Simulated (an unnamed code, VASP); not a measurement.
**One calculation of MgHgO2, two programs**

File INCAR:

```
SYSTEM = MgHgO2
PREC = Accurate
ENCUT = 520
EDIFF = 1E-6
ISMEAR = -1
SIGMA = 0.02
LREAL = .FALSE.
LASPH = .TRUE.
NELM = 100
ALGO = Fast
ISIF = 2
LWAVE = .FALSE.
LCHARG = .TRUE.
GGA = PE
LELF = .TRUE.
LVHAR = .TRUE.
NBANDS = 21
```

Contents of KPOINTS:

```
Automatic mesh
0
G
  8 8 6
  0 0 0
```

File POSCAR:

```
MgHgO2
1.0
    3.3878496587     -0.0193107431      0.0000000000
   -0.0193107431      3.3878496587      0.0000000000
    0.0000000000      0.0000000000      5.0394972539
Mg O Hg
1 2 1
Direct
    0.0000000000      0.0000000000      0.0000000000
    0.0000000000      0.5000000000      0.2023172446
    0.5000000000      0.0000000000      0.7976827554
    0.5000000000      0.5000000000      0.5000000000
```

Input for the unnamed code:

```yaml
crystal:
  lattice:
    - [3.3878496587, -0.0193107431, 0.0]
    - [-0.0193107431, 3.3878496587, 0.0]
    - [0.0, 0.0, 5.0394972539]
  atoms:
    - { symbol: Mg, position: [0.0, 0.0, 0.0] }
    - { symbol: O, position: [0.0, 0.5, 0.2023172446] }
    - { symbol: Hg, position: [0.5, 0.5, 0.5] }
    - { symbol: O, position: [0.5, 0.0, 0.7976827554] }
kpoints:
  mp_grid: { grid: [8, 8, 6] }
  band_path:
    path:
      - [0.0, 0.0, 0.0]
      - [0.0, 0.5, 0.0]
      - [0.5, 0.5, 0.0]
      - [0.0, 0.0, 0.5]
      - [0.0, 0.5, 0.5]
      - [0.5, 0.5, 0.5]
    npoints: 1
hamiltonian:
  xc: pbe
scf:
  occupations: { method: fermi_dirac, width: 0.02 }
  n_extra_bands: 5
output:
  forces: true
  stress: true
  eigenvalues: true
```

Change from the starting cell: shear_xy strain -1.1%.

Alike in both runs: task single point; functional PBE; k mesh 8 × 8 × 6; occupations fermi-dirac, width 0.02 eV; no spin polarisation.

|  | VASP | unnamed code |
| --- | --- | --- |
| version | VASP 6.6.1 | unnamed code |
| potentials or method | VASP PAW PBE potentials, release 64 (Mg, O, Hg) | plane waves, PAW |
| plane-wave cutoff (eV) | 520 | 420 |
| valence electrons in the cell | 26 | 42 |

The unnamed code gave:

```
pressure (GPa)                                  : 3.9
largest component of the traceless stress (GPa) : 0.09
rms of the force components (eV/Å)              : 0.026
```

**Question.** What did VASP give for the same quantities?

**Answer.** Pressure (GPa): 4.3; largest component of the traceless stress (GPa): 0.14; rms of the force components (eV/Å): 0.071.

With one functional, cell and mesh, what is left measures potentials, basis and numerics. The two sets of potentials don't hold the same shells in valence.

The runs have no spin-orbit coupling, so splittings on Hg are missing.

Time and hardware:

|  | unnamed code | VASP |
| --- | --- | --- |
| wall time | 3.3 s | not given |
| run on | 4 threads | 1 core |
| processor | Arm Neoverse V2 | Intel Xeon 6975P-C (Granite Rapids) |
| launch command | `dft run input.yaml --threads 4 --pin off --max-ram 3686MiB --backend cpu --events-out ev --progress --plain --runs-dir out` | `mpirun -np 1 vasp_std > vasp.out` |

Each run was timed once on a shared host, so it is rough. A run may also have computed things that aren't shown. The unnamed code was a development build. These times show the scale of the cost.
